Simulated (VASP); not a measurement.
OSZICAR of a VASP run on Ni (fcc):

OSZICAR:
```
       N       E                     dE             d eps       ncg     rms          rms(c)
DAV:   1     0.180321179515E+02    0.18032E+02   -0.41032E+03 23356   0.118E+03
DAV:   2    -0.616389510312E+01   -0.24196E+02   -0.23220E+02 22578   0.149E+02
DAV:   3    -0.647257775794E+01   -0.30868E+00   -0.30778E+00 24913   0.219E+01
DAV:   4    -0.647534380343E+01   -0.27660E-02   -0.27657E-02 24744   0.183E+00
DAV:   5    -0.647541319416E+01   -0.69391E-04   -0.69389E-04 25387   0.248E-01    0.103E+01
DAV:   6    -0.575331402158E+01    0.72210E+00   -0.15499E+01 23577   0.651E+01    0.562E+00
DAV:   7    -0.547494123143E+01    0.27837E+00   -0.24116E+00 23646   0.242E+01    0.207E+00
DAV:   8    -0.545807955316E+01    0.16862E-01   -0.19968E-02 32614   0.166E+00    0.974E-01
DAV:   9    -0.545587157296E+01    0.22080E-02   -0.14526E-03 32752   0.373E-01    0.253E-01
DAV:  10    -0.545537561301E+01    0.49596E-03   -0.51829E-04 31515   0.199E-01    0.282E-02
DAV:  11    -0.545537538873E+01    0.22428E-06   -0.19758E-05 28157   0.460E-02    0.302E-02
DAV:  12    -0.545537567234E+01   -0.28360E-06   -0.75673E-07 12581   0.120E-02
   1 F= -.54553757E+01 E0= -.54554427E+01  d E =0.201037E-03  mag=     0.5860
```

**Question.** Which electronic solver shows in the log?

**Answer.** It is blocked Davidson (ALGO = Normal, or the opening steps of other solvers). The INCAR had ALGO = Normal.

**Question.** How was spin treated?

**Answer.** Collinear spin (ISPIN = 2): the summary line carries one mag value, 0.59 μB in the cell.

**Question.** Can the final energy be trusted as converged?

**Answer.** The calculation finished and met its thresholds. It stopped with EDIFF = 1E-6, NELM = 100 (PBE GGA, plane waves, VASP's PBE PAW potentials (set 64)).

The compound is Ni in the fcc structure. The cell was not relaxed at this level: it holds one atom, and its lattice is compressed and slightly distorted from cubic. The run is one of a series of settings (ADDGRID = .TRUE. against the base run), some of them coarse on purpose.
